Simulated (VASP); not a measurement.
# Settings for BNH₄: constrained molecular dynamics

BNH₄, molecule in box, 6 atoms in the cell. PBE, constrained or biased molecular dynamics; PAW potentials B, N, H (PBE set). VASP 6.6.1.

Wanted: energy drift within 1 meV/atom/ps; energy fluctuation within 1 meV/atom.

Held coordinates: all bonds to hydrogen; Forces: trained on the fly.

POSCAR:
```
BH4N
   1.00000000000000
     8.0000000000000000    0.0000000000000000    0.0000000000000000
     0.0000000000000000    9.0000000000000000    0.0000000000000000
     0.0000000000000000    0.0000000000000000    8.0000000000000000
  B               N               H
     1     1     4
Direct
     0.3080079968189577    0.3114254391020223    0.5179228848964730
     0.4513471720054669    0.3116348629478831    0.4189711853168480
     0.3232030179710491    0.3121112316166198    0.6676592797508935
     0.1733432505373751    0.3105474495003258    0.4505260934951528
     0.4482225460691414    0.3111052172431161    0.2918214450581855
     0.5692715527641800    0.3123492221759559    0.4666098756346813
```

The series start from Time step (fs): 1; SHAKETOL: 1e-6. Each series keeps the choices made before it, and each single choice may use up half of a tolerance.

## Time step (fs)

| Time step (fs) | Energy drift (meV/atom/ps) | Energy fluctuation (meV/atom) | Time (s) |
|---|---|---|---|
| 4 | 0.0 | 0.6 | 2.2 |
| 3 | 0.0 | 0.3 | 2.6 |
| 2 | 0.0 | 0.1 | 3.5 |
| 1.5 | 0.0 | 0.1 | 4.4 |
| 1 | 0.0 | 0.0 | 6.7 |
| 0.5 (reference) | 0.0 | 0.0 | 12 |

Chosen: 3, the loosest value from which every tighter one stays within half of the tolerance.

## SHAKETOL

| SHAKETOL | Energy drift (meV/atom/ps) | Energy fluctuation (meV/atom) | Time (s) |
|---|---|---|---|
| 0.01 | -0.8 | 2.4 | 2.5 |
| 0.001 | -0.6 | 1.8 | 2.5 |
| 0.0001 | -0.1 | 0.4 | 2.6 |
| 1e-5 | 0.0 | 0.3 | 2.7 |
| 1e-6 | 0.0 | 0.3 | 2.6 |
| 1e-8 (reference) | 0.0 | 0.3 | 2.6 |

Chosen: 0.0001.

## All choices together

| Input | Energy drift (meV/atom/ps) | Energy fluctuation (meV/atom) | Time (s) |
|---|---|---|---|
| no constraints at a long step (naive) | no result | no result | 0.8 |
| chosen settings | -0.1 | 0.4 | 2.6 |
| reference settings throughout | 0.0 | 0.0 | 12 |

The tolerance is met.

## The input

INCAR:
```
PREC = Normal
ENCUT = 400
ISYM = 0
ISMEAR = 0
SIGMA = 0.05
LWAVE = F
LCHARG = F
ML_LMLFF = T
ML_MODE = run
NWRITE = 0
IBRION = 0
ISIF = 2
TEBEG = 300
POTIM = 3.0
RANDOM_SEED = 17328 0 0
MDALGO = 1
ANDERSEN_PROB = 0.0
SHAKETOL = 1E-4
NSW = 3330
ML_OUTBLOCK = 10
```

KPOINTS:
```
k-points
0
Gamma
  1 1 1
```

ICONST:
```
R 1 4 0
R 1 3 0
R 2 6 0
R 2 5 0
```

Commands:
```
cat potpaw_PBE.64/B/POTCAR potpaw_PBE.64/N/POTCAR potpaw_PBE.64/H/POTCAR > POTCAR
cp ../ML_FF ML_FF
cp ../POSCAR.min POSCAR
mpirun -np 4 vasp_gam > vasp.out
```

Limits: ML_FF is the force field of an earlier training run on this subject; POSCAR.min is its relaxed minimum; forces come from a force field fitted to DFT on this subject alone.

The chosen input took VASP 6.6.1 2.6 s on 4 cores (Intel Xeon Platinum 8488C (Sapphire Rapids)), a shared host.
